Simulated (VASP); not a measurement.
Method: PBE GGA, VASP's PBE PAW potentials (set 64) (plane waves; VASP).

The input files of a VASP run:

POSCAR:
```
EuO
1
    0.0000000000     2.6214000000     2.6214000000
    2.6214000000     0.0000000000     2.6214000000
    2.6214000000     2.6214000000     0.0000000000
Eu O
1 1
Direct
  0.0000000000   0.0000000000   0.0000000000
  0.5000000000   0.5000000000   0.5000000000
```

**INCAR**
```
SYSTEM = EuO
PREC = Accurate
ENCUT = 520
EDIFF = 1E-6
NELM = 100
ALGO = Normal
LREAL = .FALSE.
LASPH = .TRUE.
ISMEAR = 0
SIGMA = 0.05
GGA = PE
LMAXMIX = 6
LWAVE = .FALSE.
LCHARG = .FALSE.
ISIF = 2
```

**KPOINTS**
```
Automatic
0
Gamma
7 7 7
```

POTCAR, in this order: Eu_2 O (PBE.64 set). Program: vasp_std.

The 4f electrons are frozen in the core of the lanthanide potential, so 4f levels, which can set the real gap, and their magnetism are missing.

### Question
Predict the energy per atom (σ→0), pressure.

### Answer

- energy per atom (σ→0) = -6.499 eV/atom
- pressure = -12.09 GPa

### OSZICAR
```
...
DAV:   7    -0.129934018889E+02    0.15414E+00   -0.84409E-01   685   0.787E+00    0.749E+00
DAV:   8    -0.129985210435E+02   -0.51192E-02   -0.89187E-02   666   0.416E+00    0.711E-01
DAV:   9    -0.129977725505E+02    0.74849E-03   -0.34573E-03   634   0.698E-01    0.110E-01
DAV:  10    -0.129983743143E+02   -0.60176E-03   -0.74430E-04   634   0.305E-01    0.857E-02
DAV:  11    -0.129984132456E+02   -0.38931E-04   -0.15258E-04   697   0.147E-01    0.185E-02
DAV:  12    -0.129984201584E+02   -0.69128E-05   -0.18214E-05   488   0.388E-02    0.361E-03
DAV:  13    -0.129984202921E+02   -0.13376E-06   -0.99909E-07   383   0.101E-02
   1 F= -.12998420E+02 E0= -.12998420E+02  d E =-.241095E-15
```

The compound is EuO in the rock salt structure. The cell was not relaxed at this level.
